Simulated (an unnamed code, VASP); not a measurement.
One calculation of LiSi2C3, two programs

The input INCAR:

```
SYSTEM = LiSi2C3
ALGO     = Normal         ! electronic algorithm
EDIFF    = 1E-7           ! SCF threshold, eV
EDIFFG   = -0.01          ! ionic threshold
ENCUT    = 600            ! plane-wave cutoff, eV
GGA      = PE             ! functional
IBRION   = 2              ! ionic algorithm
ISIF     = 3              ! what is computed and relaxed
ISMEAR   = 0              ! smearing method
LASPH    = .TRUE.         ! aspherical terms in the spheres
LCHARG   = .FALSE.        ! write CHGCAR
LREAL    = .FALSE.        ! projectors in reciprocal space
LWAVE    = .FALSE.        ! write WAVECAR
NELM     = 100            ! most SCF steps
NSW      = 100            ! ionic steps
PREC     = Accurate       ! precision mode
SIGMA    = 0.1            ! smearing width, eV
```

Contents of KPOINTS:

```
k-points
0
G
  15 15 6
  0 0 0
```

POSCAR

```
LiSi2C3
1.0
    3.0055785387      0.0000000000      0.0000000000
   -1.5027892694      2.6029073676      0.0000000000
    0.0000000000      0.0000000000      7.3093375543
Li Si C
1 2 3
Direct
    0.0000000000      0.0000000000      0.0000000000
    0.6666666667      0.3333333333      0.6918383363
    0.3333333333      0.6666666667      0.3081616637
    0.3333333333      0.6666666667      0.7915043396
    0.6666666667      0.3333333333      0.2084956604
    0.0000000000      0.0000000000      0.5000000000
```

Input for the unnamed code:

```yaml
crystal:
  lattice:
    - [3.0055785387, 0.0, 0.0]
    - [-1.5027892694, 2.6029073676, 0.0]
    - [0.0, 0.0, 7.3093375543]
  atoms:
    - { symbol: Li, position: [0.0, 0.0, 0.0] }
    - { symbol: Si, position: [0.6666666667, 0.3333333333, 0.6918383363] }
    - { symbol: Si, position: [0.3333333333, 0.6666666667, 0.3081616637] }
    - { symbol: C, position: [0.3333333333, 0.6666666667, 0.7915043396] }
    - { symbol: C, position: [0.6666666667, 0.3333333333, 0.2084956604] }
    - { symbol: C, position: [0.0, 0.0, 0.5] }
basis:
  ecutwfc: 420
kpoints:
  mp_grid: { grid: [15, 15, 6] }
hamiltonian:
  xc: pbe
scf:
  occupations: { method: gaussian, width: 0.1 }
output:
  forces: true
  stress: true
  eigenvalues: true
relax:
  adjacent_minimum: "off"
  f_tol: 0.01
  max_steps: 80
  cell: { stress_tol: 0.05 }
```

Alike in both runs: task relaxation of cell and atoms; functional PBE; k mesh 15 × 15 × 6; occupations gaussian, width 0.1 eV; no spin polarisation.

|  | VASP | unnamed code |
| --- | --- | --- |
| version | VASP 6.6.1 | unnamed code |
| potentials or method | VASP PAW PBE potentials, release 64 (Li_sv, Si, C) | scalar-relativistic, plane waves, PAW |
| plane-wave cutoff (eV) | 600 | 420 |
| valence electrons in the cell | 23 | 23 |

```tsv
	VASP	unnamed code	unnamed code less VASP
gap on the k mesh at the Fermi level, each at its own relaxed structure (eV)	none	none	-
relaxed volume (Å³/atom)	9.55	9.57	+0.013
relaxed cell length with the largest relative difference (Å)	7.365	7.375	+0.0094
```

A gap of «none» marks a metal or a gap that the smearing closes.

Caveats: the cutoff is under 1.25 times the usual one of these potentials, so pressure, stress and relaxed cells hold a basis-set (Pulay) error (VASP).

Run times:

- unnamed code: 58 s of wall time on 1 thread of an Arm Neoverse V2, started by `dft run input.yaml --threads 1 --pin off --max-ram 2048MiB --backend cpu --events-out ev --progress --plain --runs-dir out`.

Each time is that of a single run on a shared host, so it is rough. The unnamed code's time covers its whole relaxation, of 7 steps. The unnamed code was a development build.
